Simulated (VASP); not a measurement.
VASP runs on AlAs (space group P4/nmm) share one base input (PBE GGA, plane waves, VASP's PBE PAW potentials (set 64)) and change the settings named in each case.

### INCAR
```
! general
SYSTEM   =  AlAs
PREC     =  Accurate
ENCUT    =  300
LREAL    =  F
LASPH    =  T

! electronic loop
EDIFF    =  1E-6
NELM     =  100
ALGO     =  Normal
LMAXMIX  =  4

! smearing
ISMEAR   =  -1
SIGMA    =  0.1

! functional
GGA      =  PE

! ions
ISIF     =  2

! output
LWAVE    =  F
LCHARG   =  F
```

File KPOINTS:
```
Automatic mesh
0
Gamma
7 7 5
0 0 0
```

### POSCAR
```
AlAs
1
    4.0770320000     0.0000000000     0.0000000000
    0.0000000000     4.0770320000     0.0000000000
    0.0000000000     0.0000000000     5.1374000000
Al As
2 2
Direct
  0.5000000000   0.0000000000   0.2368000000
  0.0000000000   0.5000000000   0.7632000000
  0.0000000000   0.0000000000   0.0000000000
  0.5000000000   0.5000000000   0.0000000000
```

POTCAR, in this order: Al As (PBE.64 set). Program: vasp_std.

| change | E(σ→0) (eV/atom) | pressure (GPa) | −TS (eV) |
|---|---|---|---|
| base run | -3.4452 | 20.48 | -0.0775 |
| GGA = PS | -3.8615 | [?] | [?] |
| GGA_COMPAT = .FALSE., LNONCOLLINEAR = .TRUE., LSORBIT = .TRUE., MAGMOM = 0.0 0.0 0.0 0.0 0.0 0.0 0.0 0.0 0.0 0.0 0.0 0.0, program vasp_ncl | -3.4518 | [?] | [?] |
| KPOINTS 4×4×3 Γ-centred mesh | -3.4400 | 20.40 | -0.0821 |

Fill in the missing entries.

- GGA = PS, pressure (GPa): 18.09
- GGA = PS, −TS (eV): -0.0764
- GGA_COMPAT = .FALSE., LNONCOLLINEAR = .TRUE., LSORBIT = .TRUE., MAGMOM = 0.0 0.0 0.0 0.0 0.0 0.0 0.0 0.0 0.0 0.0 0.0 0.0, program vasp_ncl, pressure (GPa): 20.50
- GGA_COMPAT = .FALSE., LNONCOLLINEAR = .TRUE., LSORBIT = .TRUE., MAGMOM = 0.0 0.0 0.0 0.0 0.0 0.0 0.0 0.0 0.0 0.0 0.0 0.0, program vasp_ncl, −TS (eV): -0.0771

Energies of different potentials or functionals have different zeros.

Left out are runs that ran out of time, are held back, or changed the cell or the kind of run, fixed moments of cells without a moment, rows past the twelfth, gaps on odd meshes, pressures of charged cells and columns that move by less than the noise.

The structure was generated: AlAs was put into an ordered model structure, which need not be its known phase. The cell was not relaxed at this level.
